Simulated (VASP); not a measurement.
Method: TPSS meta-GGA, VASP's PBE PAW potentials (set 64) (plane waves; VASP).

A VASP calculation is set up with these files.

**KPOINTS**
```
Automatic mesh
0
Gamma
1 1 1
0 0 0
```

### INCAR
```
ALGO = All
EDIFF = 1E-6
ENCUT = 520
ISMEAR = 0
ISPIN = 2
ISYM = 0
LASPH = .TRUE.
LCHARG = .FALSE.
LMIXTAU = .TRUE.
LORBIT = 10
LREAL = .FALSE.
LWAVE = .FALSE.
MAGMOM = 1
METAGGA = TPSS
NELM = 200
NUPDOWN = 1
PREC = Normal
SIGMA = 0.01
SYSTEM = Na atom
```

**POSCAR**
```
Na atom
13.0
  0.9230769231   0.0000000000   0.0000000000
  0.0000000000   0.9615384615   0.0000000000
  0.0000000000   0.0000000000   1.0000000000
Na
1
Direct
  0.0000000000   0.0000000000   0.0000000000
```

POTCAR, in this order: Na_pv (PBE.64 set). Program: vasp_gam. Read from the step before: WAVECAR.

The run wrote:

OSZICAR:
```
       N       E                     dE             d eps       ncg     rms           ort
SDA:   1    -0.361321760240E+01   -0.36132E+01    0.00000E+00     8   0.452E-01   0.000E+00
CGA:   2    -0.362122563199E+01   -0.80080E-02   -0.80051E-02     8   0.326E-01  -0.182E-03
CGA:   3    -0.362704246630E+01   -0.58168E-02   -0.58192E-02     8   0.235E-02   0.152E-03
CGA:   4    -0.362771516333E+01   -0.67270E-03   -0.67126E-03     8   0.921E-03   0.159E-04
CGA:   5    -0.362789246837E+01   -0.17731E-03   -0.17702E-03     8   0.229E-03  -0.212E-04
CGA:   6    -0.362794095072E+01   -0.48482E-04   -0.48275E-04     8   0.831E-04   0.166E-04
CGA:   7    -0.362796474883E+01   -0.23798E-04   -0.23749E-04     8   0.341E-04   0.764E-06
CGA:   8    -0.362797349823E+01   -0.87494E-05   -0.86809E-05     8   0.782E-05   0.164E-05
CGA:   9    -0.362797582533E+01   -0.23271E-05   -0.23005E-05     8   0.215E-05   0.399E-06
CGA:  10    -0.362797644057E+01   -0.61523E-06   -0.62396E-06     8   0.656E-06  -0.159E-06
   1 F= -.36279764E+01 E0= -.36279764E+01  d E =-.554638E-14  mag=     1.0000
```

**OUTCAR**
```
------------------------ aborting loop because EDIFF is reached ----------------------------------------
  FORCE on cell =-STRESS in cart. coord.  units (eV):
  Direction    XX          YY          ZZ          XY          YZ          ZX
  --------------------------------------------------------------------------------------
  Total       -0.0092597      0.0020792     -0.0211760     -0.0000000      0.0000293     -0.0000024
  in kB       -0.0076081      0.0017084     -0.0173988     -0.0000000      0.0000241     -0.0000019
  external PRESSURE =      -0.0077662 kB  Pullay stress =       0.0000000 kB
  volume of cell :     1950.00
      direct lattice vectors                 reciprocal lattice vectors
    12.000000000  0.000000000  0.000000000     0.083333333  0.000000000  0.000000000
     0.000000000 12.500000000  0.000000000     0.000000000  0.080000000  0.000000000
     0.000000000  0.000000000 13.000000000     0.000000000  0.000000000  0.076923077
 POSITION                                       TOTAL-FORCE (eV/Angst)
 -----------------------------------------------------------------------------------
      0.00000      0.00000      0.00000         0.000000      0.000000      0.000000
 -----------------------------------------------------------------------------------
    total drift:                                0.000000      0.000000      0.000000
  FREE ENERGIE OF THE ION-ELECTRON SYSTEM (eV)
  ---------------------------------------------------
  free  energy   TOTEN  =        -3.6279764406 eV

  energy  without entropy=       -3.6279764406  energy(sigma->0) =       -3.62797644

 total charge

# of ion       s       p       d       tot
------------------------------------------
    1        0.104   5.948   0.000   6.053

 magnetization (x)

# of ion       s       p       d       tot
------------------------------------------
    1        0.104   0.001   0.000   0.106
```
(Selected blocks of OUTCAR.)

The atom is in its ground state, a doublet with one 3s electron.

The cell is a free atom in a box.
